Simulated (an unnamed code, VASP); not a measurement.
**TiPt (Pt-Ti-Ti-Pt stack, (100) layers): VASP beside the unnamed code**

Wanted: the spread between two codes on one cell, functional and k mesh. Of the first pair: The structure shown is the start of the unnamed-code relaxation below; VASP solves that cell, so the two are compared at the walk's first step.

Method: plane waves, with VASP 6.6.1 beside it; PBEsol, in the unnamed code.

## 1. The starting structure

The cell holds 4 atoms: 2 Pt and 2 Ti. Cell: a = 2.923 Å, b = 2.923 Å, c = 36.200 Å, α = 90.0°, β = 90.0°, γ = 90.0°. It derives from TiPt. Vacuum lies along c. The height across the vacuum is the one that the program set for its solve, not the one typed.

## 2. The unnamed code: relaxation, PBEsol

The unnamed code runs on its PAW soft_1 files.

The two programs are compared at the cell with which this relaxation starts, whose forces are those of its first step.

Contents of input.yaml:

```yaml
crystal:
  lattice:
    - [2.92265, 0.0, 0.0]
    - [0.0, 2.92265, 0.0]
    - [0.0, 0.0, 17.19989]
  atoms:
    - { symbol: Pt, position: [0.0, 0.0, 0.31976958] }
    - { symbol: Ti, position: [0.5, 0.5, 0.43992319] }
    - { symbol: Ti, position: [0.0, 0.0, 0.56007681] }
    - { symbol: Pt, position: [0.5, 0.5, 0.68023042] }
  periodic: [true, true, false]
kpoints:
  mp_grid: { grid: [6, 6, 1] }
hamiltonian:
  xc: pbesol
  pseudopotentials: { kind: paw, paw: { folder: soft_1 }, xc_functional: pbe }
scf:
  occupations: { method: gaussian, width: 0.1 }
output:
  forces: true
  stress: true
  eigenvalues: true
relax:
  adjacent_minimum: "off"
  f_tol: 0.05
  max_steps: 80
  cell: { stress_2d_tol: 0.02 }
```

Run with:

```
dft run input.yaml --threads 4 --pin off --max-ram 12288MiB --backend cpu --events-out ev --progress --plain --runs-dir out
```

Numbers of over 12 decimals in the logs are rounded to 6 here.

Log:

```text
Warning: crystal.periodic: the lattice vector that does not repeat stood 0.000° off the slab's normal, 17.200 Å along it as the deck builds it. The run solves the slab on a vector along the normal, 36.200 Å long, with every atom where it was (on the deck's vector they left 11.00 Å outside them, and the widest stretch free of ions among them is 2.07 Å). A fractional position that the run reports is one of the run's ce [...]
The last accepted step is kept in <dir> (removed where the run ends without a failure and the disk answers)
crystal.periodic: the lattice vector that does not repeat stood 0.000° off the slab's normal, 17.200 Å along it as the deck builds it. The run solves the slab on a vector along the normal, 36.200 Å long, with every atom where it was (on the deck's vector they left 11.00 Å outside them, and the widest stretch free of ions among them is 2.07 Å). A fractional position that the run reports is one of the run's cell, which [...]
Engine: dft, aarch64-unknown-linux-gnu
Pseudopotentials: kind: paw
Pseudopotential: Pt, paw, valence charge 18, recommended cutoff 420 eV (normal), soft_1/Pt.paw
Pseudopotential: Ti, paw, valence charge 12, recommended cutoff 420 eV (normal), soft_1/Ti.paw
Functional definition: PBEsol
  exchange = pbesol_x
  correlation = pbesol_c
Crystal: 4 atoms, lattice volume = 309.214 Å³
Basis set: ecut = 420 eV, 5949 PW (Γ), exchange–correlation on 40×40×486 points (8 copies of the dense FFT grid, shifted against one another)
Bands: 36, of which v1, the nominal top of the filled ones, is band 30 counted from 1 (29 counted from 0)
Symmetry: 16 space group operations
Space group: P4/nmm (ITA 129), of the structure as read, at distance tolerance 6.8e-5 Å
k-points: 10 of 36
Non-local potential: Pt, projectors of the file, l = 0: 3, l = 1: 2, l = 2: 2, l = 3: 1
Non-local potential: Ti, projectors of the file, l = 0: 3, l = 1: 2, l = 2: 3, l = 3: 1
PAW form: soft (Blöchl's): semilocal exchange-correlation on the pseudo side does not see the compensation charge
PAW frozen core: Pt, regenerated for the run's functional, and the local potential with it (the file was generated under x = pbe(κ = 0.804, μ = 0.219515), c = pbe(β = 0.066725))
PAW frozen core: Ti, regenerated for the run's functional, and the local potential with it (the file was generated under x = pbe(κ = 0.804, μ = 0.219515), c = pbe(β = 0.066725))
PAW one-centre angular grid: Pt, 590 points (default); XC on 64 Gauss nodes
PAW one-centre angular grid: Ti, 590 points (default); XC on 64 Gauss nodes
Initial density: superposition of atomic densities (neutral atoms: chi_scale 0, normalization atom)
Initial wavefunctions: pseudopotential atomic-orbital guess
Functional: x = pbesol(κ = 0.804, μ = 0.123457), c = pbesol(β = 0.046)
[...]
SCF iter   7: F=—  HF=-29719.490805 eV  |F-HF|=—  |Δ(HF+E_count)|=   1.33e-8  Δρ=2.23e-7  dr2=7.30e-11  ethr=1.96e-12  ⟨swp⟩=3.7  Hψ=859  notcnv=0
SCF iter   8: F=—  HF=-29719.490805 eV  |F-HF|=—  |Δ(HF+E_count)|=   5.78e-9  Δρ=8.14e-8  dr2=1.54e-11  ethr=1.00e-12  ⟨swp⟩=1.5  Hψ=411  notcnv=0
SCF iter   9: F=-29719.490805 eV  HF=-29719.490805 eV  |F-HF|=3.71e-10  |Δ(HF+E_count)|=   1.59e-9  Δρ=3.57e-8  dr2=2.15e-12  ethr=1.00e-12  ⟨swp⟩=12.7  Hψ=2765  notcnv=0
SCF 9 converged in 9 iterations: F = -29719.490805 eV  dr2 = 2.15e-12
relax step   9: F+E_penalty+E_count = -29719.49080463 eV  Δ(F+E_penalty+E_count) = +2.480e-3 eV  max|allowed force component| = 1.150e-3 eV/Å  Δτ_max = 0.0000 Å  P = +0.040 N/m  Ω = 279.161 Å³  fix = [c, alpha, beta]  reactions: c +0.000 N/m  stress off target by 3.95e-2 N/m on what of the cell is left free  SCF on the basis re-selected at this cell (its energy is not comparable with the rows above)  (9 SCF iters)
[...]
relax step  10: F+E_penalty+E_count = -29719.49079994 eV  Δ(F+E_penalty+E_count) = +4.690e-6 eV  max|allowed force component| = 9.433e-5 eV/Å  Δτ_max = 0.0006 Å  P = +0.003 N/m  Ω = 279.261 Å³  energy of the carried Pulay correction = -7.825e-6 eV  fix = [c, alpha, beta]  reactions: c +0.000 N/m  (6 SCF iters, dr2 threshold 1.49e-9 eV, accepted)
[...]
relax step  11: F+E_penalty+E_count = -29719.49080426 eV  Δ(F+E_penalty+E_count) = -4.329e-6 eV  max|allowed force component| = 8.429e-5 eV/Å  Δτ_max = 0.0000 Å  P = +0.003 N/m  Ω = 279.261 Å³  fix = [c, alpha, beta]  reactions: c +0.000 N/m  stress off target by 2.83e-3 N/m on what of the cell is left free  SCF on the basis re-selected at this cell (its energy is not comparable with the rows above)  (7 SCF iters)
basis re-selected at this cell: Δ(F+E_penalty+E_count) = -4.329e-6 eV, ΔP = -0.000 N/m vs the last step (what re-selecting the basis moved, of the pressure what is left beyond the Pulay correction that the steps carried, after the strain that the cell walked since its last selection, with what the two solves' SCF thresholds leave and, on support functions, any second-order correction that the steps lacked; it is no m [...]
SCF converged after 7 iterations
Free energy (F): -29719.490804 eV
Harris-Foulkes:  -29719.490804 eV  (|F-HF|=1.13e-9)
Internal energy: -29719.457303 eV  (E = F + TS)
E sigma→0 (E₀):  -29719.474054 eV
Entropy (-TS):   -0.033501 eV (-8.375 meV/atom)
Fermi energy:    -4.839951 eV
--- Per-component energies (eV) ---
  E_band       = -2017.717945
  E_kinetic    = 1760.646953
  E_local      = -273738.078120  (includes V_loc(G=0)·N_el)
  E_nonlocal   = 538.634743
  E_hartree    = 135622.599852
  E_xc         = -693.202931
  E_vxc        = -832.541299  (∫ρ·V_xc dr)
  E_paw        = -20728.110466  (= ΣΔE_a)
  E_vpaw       = -991.582240  (= ΣTr[D̂ρ^β])
  E_aug_tail   = 0.002073  (compensation charges beyond the density's cutoff)
  E_ewald      = 127517.197761
  E_core_change = 0.852832  (= ΣΔE_core)
  E_smearing   = -0.033501  (= −TS)
  E_closure    = -0.000000  (closes the sum)
  Σ components = -29719.490804   (vs F -29719.490804, Δ=0.00e0)
--- Forces (eV/Å), atoms counted from 1 ---
  atom   1  Pt     0.00000000     0.00000000    -0.00004946
  atom   2  Ti     0.00000000     0.00000000    -0.00008429
  atom   3  Ti     0.00000000     0.00000000     0.00008429
  atom   4  Pt     0.00000000     0.00000000     0.00004946
  max |Σ_I F_I| component: 1.36e-20 eV/Å
--- 2D stress c σ (N/m, compression-positive) ---
        0.002829       0.000000       0.000000
        0.000000       0.002829       0.000000
        0.000000       0.000000       0.000000
  P = ½ c Tr σ = 0.0028 N/m
--- Band table (eV; the first three rows and the last of 10) ---
  k-point 0: bands = [... 26 lower, -6.6379, -6.0722, -5.8726, -5.6200, -5.6147, -4.9478, -3.1704, -3.1024, ... 2 higher]
  k-point 1: bands = [... 26 lower, -6.1430, -6.1194, -6.0750, -5.7408, -5.3784, -4.5543, -3.9317, -3.7539, ... 2 higher]
  k-point 2: bands = [... 26 lower, -6.6812, -6.6460, -6.0209, -5.3995, -4.9459, -4.3335, -3.7765, -3.5024, ... 2 higher]
  k-point 9: bands = [... 26 lower, -4.9960, -4.9960, -4.2540, -4.2540, -3.1549, -3.1549, -1.7714, -1.7714, ... 2 higher]
--- Relaxed structure (9 steps of the walk, 9 accepted, 2 SCFs on fresh bases) ---
  F+E_penalty+E_count = -29719.49080426 eV   max|allowed force component| = 8.429e-5 eV/Å   (the final SCF, on the basis selected at the relaxed cell)
  cell:  # Å, volume = 279.2611 Å³
    - [2.777489, 0, 0.0]
    - [0, 2.777489, 0.0]
    - [0.0, 0.0, 36.199774]
  atoms:
    - { symbol: Pt, position: [0, 0, 0.159075] }
    - { symbol: Ti, position: [0.5, 0.5, 0.208730] }
    - { symbol: Ti, position: [0, 0, 0.266408] }
    - { symbol: Pt, position: [0.5, 0.5, 0.316063] }
```

Wall time 44 s (4 threads of Arm Neoverse V1, shared host); peak memory 0.67 GiB.

Reading the cycles: dr2 is the Hartree energy of the density residual (eV), the measure of convergence; HF is the Harris–Foulkes estimate of the energy, which meets the free energy F at convergence.

## 3. VASP: single point, PBEsol, start cell, pair 1

The same cell, functional, mesh and smearing now go to VASP, with its own data sets.

Lines of VASP's logs that name or quote its potential files are left out.

Contents of INCAR:

```
SYSTEM = TiPt
PREC = Accurate
ENCUT = 400
EDIFF = 1E-06
NELM = 120
ISMEAR = 0
SIGMA = 0.1
LREAL = .FALSE.
ALGO = Normal
GGA = PS
NBANDS = 28
LASPH = .TRUE.
LORBIT = 11
LWAVE = .FALSE.
LCHARG = .FALSE.
ISIF = 2
LDIPOL = .TRUE.
IDIPOL = 3
DIPOL = 0.5 0.5 0.238
LVHAR = .TRUE.
GGA_COMPAT = .FALSE.
NELMDL = -8
KPAR = 2
```

Contents of POSCAR:

```
TiPt
1.0
    2.9226500000      0.0000000000      0.0000000000
    0.0000000000      2.9226500000      0.0000000000
    0.0000000000      0.0000000000     36.1997740000
Pt Ti
2 2
Direct
    0.0000000000      0.0000000000      0.1519347054
    0.5000000000      0.5000000000      0.3232033438
    0.5000000000      0.5000000000      0.2090242331
    0.0000000000      0.0000000000      0.2661138161
```

Contents of KPOINTS:

```
Automatic mesh
0
Gamma
6 6 1
0 0 0
```

PAW data sets: Pt and Ti_sv (PBE family, release 64).

Run with:

```
mpirun -np 2 vasp_std
```

Log:

```text
[banner, memory and clock lines left out]
running    2 mpi-ranks, on    1 nodes
 distrk:  each k-point on    1 cores,    2 groups
 distr:  one band on    1 cores,    1 groups

 POSCAR found type information on POSCAR PtTi
 POSCAR found :  2 types and       4 ions
|                                                                             |
|               ----> ADVICE to this user running VASP <----                  |
|                                                                             |
|     You enforced a specific xc type in the INCAR file but a different       |
|     [... a line on the potential file left out ...]
|     I HOPE YOU KNOW WHAT YOU ARE DOING!                                     |
|                                                                             |

 LDA part: xc-table for (Slater+PW92), standard interpolation
 POSCAR, INCAR and KPOINTS ok, starting setup
 FFT: planning ... GRIDC
 FFT: planning ... GRID_SOFT
 FFT: planning ... GRID
 WAVECAR not read
 entering main loop
       N       E                     dE             d eps       ncg     rms          rms(c)
DAV:   1     0.345216477703E+03    0.34522E+03   -0.18926E+04   696   0.110E+03
DAV:   2     0.980125086814E+01   -0.33542E+03   -0.32532E+03   716   0.326E+02
DAV:   3    -0.292252523633E+02   -0.39027E+02   -0.37929E+02   976   0.995E+01
DAV:   4    -0.340112855380E+02   -0.47860E+01   -0.46590E+01   784   0.295E+01
DAV:   5    -0.344712492101E+02   -0.45996E+00   -0.45982E+00   828   0.696E+00
DAV:   6    -0.344780340208E+02   -0.67848E-02   -0.67843E-02   784   0.119E+00
DAV:   7    -0.344781940784E+02   -0.16006E-03   -0.16005E-03   860   0.169E-01
DAV:   8    -0.344781978591E+02   -0.37806E-05   -0.37801E-05   808   0.258E-02    0.145E+01
DAV:   9    -0.305556604774E+02    0.39225E+01   -0.14719E+01   640   0.286E+01    0.438E+00
DAV:  10    -0.309257578641E+02   -0.37010E+00   -0.50782E+00   872   0.152E+01    0.684E+00
DAV:  11    -0.303297858358E+02    0.59597E+00   -0.37060E+00   780   0.124E+01    0.215E+00
DAV:  12    -0.303141932940E+02    0.15593E-01   -0.33307E-01   820   0.430E+00    0.782E-01
DAV:  13    -0.302939592465E+02    0.20234E-01   -0.71852E-02   692   0.176E+00    0.167E-01
DAV:  14    -0.302944827267E+02   -0.52348E-03   -0.46925E-03   820   0.416E-01    0.997E-02
[...]
DAV:  19    -0.302951976427E+02   -0.73147E-04   -0.10293E-05   584   0.114E-02    0.598E-03
DAV:  20    -0.302952591150E+02   -0.61472E-04   -0.38073E-06   504   0.932E-03    0.277E-03
DAV:  21    -0.302952856890E+02   -0.26574E-04   -0.90061E-07   412   0.599E-03    0.173E-03
DAV:  22    -0.302953384604E+02   -0.52771E-04   -0.26774E-06   428   0.503E-03    0.159E-03
DAV:  23    -0.302953451415E+02   -0.66811E-05   -0.20068E-07   348   0.233E-03    0.104E-03
DAV:  24    -0.302953540686E+02   -0.89271E-05   -0.19180E-07   320   0.230E-03    0.325E-04
DAV:  25    -0.302953561105E+02   -0.20419E-05   -0.57706E-08   300   0.132E-03    0.299E-04
DAV:  26    -0.302953569833E+02   -0.87272E-06   -0.25578E-08   300   0.638E-04
   1 F= -.30295357E+02 E0= -.30282202E+02  d E =-.263100E-01
```

Hardware: 2 MPI ranks of Intel Xeon Platinum 8259CL at 2.50GHz (Skylake/Cascade Lake), shared host.

From OUTCAR (step 3):

```text
ion  position               nearest neighbor table
   1  0.000  0.000  0.152-   3 2.92   3 2.92   3 2.92   3 2.92
   2  0.500  0.500  0.323-   4 2.92   4 2.92   4 2.92   4 2.92
   3  0.500  0.500  0.209-   1 2.92   1 2.92   1 2.92   1 2.92
   4  0.000  0.000  0.266-   2 2.92   2 2.92   2 2.92   2 2.92

  LATTYP: Found a simple tetragonal cell.
 ALAT       =     2.9226500000
 C/A-ratio  =    12.3859422100

 Subroutine GETGRP returns: Found 16 space group operations
 (whereof  8 operations were pure point group operations)

The static configuration has the point symmetry C_4v.
 The point group associated with its full space group is D_4h.

 Found     10 irreducible k-points:

   k-points           NKPTS =     10   k-points in BZ     NKDIM =     10   number of bands    NBANDS=     28

   dimension x,y,z NGX =    20 NGY =   20 NGZ =  240
   dimension x,y,z NGXF=    40 NGYF=   40 NGZF=  480

   ENCUT  =  400.0 eV  29.40 Ry    5.42 a.u.   4.77  4.77 59.03*2*pi/ulx,y,z

   NELECT =      44.0000    total number of electrons

 k-points in reciprocal lattice and weights: Automatic mesh
   0.00000000  0.00000000  0.00000000       0.028
   0.16666667  0.00000000  0.00000000       0.111
   0.33333333  0.00000000  0.00000000       0.111
   0.50000000  0.00000000  0.00000000       0.056
   0.16666667  0.16666667  0.00000000       0.111
   0.33333333  0.16666667  0.00000000       0.222
   0.50000000  0.16666667  0.00000000       0.111
   0.33333333  0.33333333  0.00000000       0.111
   0.50000000  0.33333333  0.00000000       0.111
   0.50000000  0.50000000  0.00000000       0.028

 dipolmoment           0.000000      0.000000     -0.000000 electrons x Angstroem

 average (electrostatic) potential at core
       1 -75.0244       2 -75.0244       3 -82.9269       4 -82.9269

 E-fermi :  -2.1196

 k-point     1 :       0.0000    0.0000    0.0000
  band No.  band energies     occupation
    ...
     19      -3.2703      2.00000
     20      -3.2234      2.00000
     21      -2.9136      2.00000
     22      -2.3410      1.99826
     23      -2.3379      1.99798
     24      -2.0346      0.22912
     25      -0.6590      0.00000
     26      -0.6088      0.00000
     27      -0.6088      0.00000
     28      -0.3659      0.00000

 k-point     2 :       0.1667    0.0000    0.0000
  band No.  band energies     occupation
    ...
     19      -3.2227      2.00000
     20      -2.9714      2.00000
     21      -2.7169      2.00000
     22      -2.7012      2.00000
     23      -2.6261      2.00000
     24      -1.7613      0.00000
     25      -1.2458      0.00000
     26      -0.7740      0.00000
     27      -0.5994      0.00000
     28      -0.0429      0.00000

 k-point     3 :       0.3333    0.0000    0.0000
  band No.  band energies     occupation
    ...
     19      -3.2683      2.00000
     20      -3.1477      2.00000
     21      -3.1195      2.00000
     22      -2.7280      2.00000
     23      -2.2227      1.85506
     24      -1.4706      0.00000
     25      -1.0787      0.00000
     26      -0.7764      0.00000
     27      -0.7400      0.00000
     28      -0.4938      0.00000

  Total      -10.1811075    -10.1811075    -10.0272718      0.0000000      0.0000000      0.0000000
  in kB      -52.7528742    -52.7528742    -51.9557827      0.0000000      0.0000000      0.0000000
  external PRESSURE =     -52.4871770 kB  Pullay stress =       0.0000000 kB

  energy-cutoff  :      400.00
  volume of cell :      309.21
      direct lattice vectors                 reciprocal lattice vectors
     2.922650000  0.000000000  0.000000000     0.342155236  0.000000000  0.000000000
     0.000000000  2.922650000  0.000000000     0.000000000  0.342155236  0.000000000
     0.000000000  0.000000000 36.199774000     0.000000000  0.000000000  0.027624482

 POSITION                                       TOTAL-FORCE (eV/Angst)
 -----------------------------------------------------------------------------------
      0.00000      0.00000      5.50000         0.000000      0.000000      2.133295
      1.46132      1.46132     11.69989         0.000000      0.000000     -2.133295
      1.46132      1.46132      7.56663         0.000000     -0.000000     -1.630775
      0.00000      0.00000      9.63326         0.000000      0.000000      1.630775
 -----------------------------------------------------------------------------------
    total drift:                               -0.000000      0.000000     -0.000030

  FREE ENERGIE OF THE ION-ELECTRON SYSTEM (eV)
  ---------------------------------------------------
  free  energy   TOTEN  =       -30.2953569833 eV

  energy  without entropy=      -30.2690469375  energy(sigma->0) =      -30.28220196

 vacuum level on the upper side and lower side of the slab         3.027         3.027

 total charge
# of ion       s       p       d       tot
------------------------------------------
    1        0.667   0.270   8.039   8.976
    2        0.667   0.270   8.039   8.976
    3        2.221   6.120   1.779  10.120
    4        2.221   6.120   1.779  10.120
--------------------------------------------------
tot          5.776  12.780  19.636  38.191

[... 3 further parts left out ...]
```

The run ends at a pressure of -5.25 GPa, with forces up to 2.1 eV/Å.

## 4. Comparison

Known differences besides the potentials themselves: the unnamed code cuts the interaction across the vacuum, VASP repeats the sheet with a dipole correction (LDIPOL); the data sets hold 60 valence electrons in the unnamed code (on its PAW soft_1 files) and 44 in VASP; the cutoff is 420 eV in the unnamed code and 400 eV in VASP; the unnamed code makes its cores anew for this functional, VASP keeps those of its PBE data sets. Total energies have different zeros and are not compared.

Forces (eV/Å; atoms numbered as in POSCAR):

```
atom       unnamed x, y, z          VASP x, y, z
 Pt1   0.000, 0.000, 2.133   0.000, 0.000, 2.133
 Pt2  0.000, 0.000, -2.133  0.000, 0.000, -2.133
 Ti3  0.000, 0.000, -1.627  0.000, 0.000, -1.631
 Ti4   0.000, 0.000, 1.627   0.000, 0.000, 1.631
```

The forces differ by 1.6 meV/Å r.m.s., which is 0.2 % of the r.m.s. force of 1.096 eV/Å (both taken over all components). Where the cell holds vacuum, a pressure given here is an average over it and none of the material.

## 5. The unnamed code: relaxation, PBEsol

This run makes the geometry at which the two programs are then compared.

The structure compared here is the end of the unnamed-code relaxation.

This is the run of step 2 again, met here at its other cell.

[end of part 1 of 2]

[Lines on the potential files, build, host, timing and source positions are cut from VASP's logs without a mark.]

[Logs are printed without paths, hosts, clocks, repeated set-up lines and the standing remarks that a program may print on its own settings, such as how far it seeks lower states.]

[Hosts, paths, dates, database ids (printed as entryN), source tags and the programs' standing remarks are cut or masked in the printed files.]

[VASP runs that did not converge can be left out without a line of their own.]
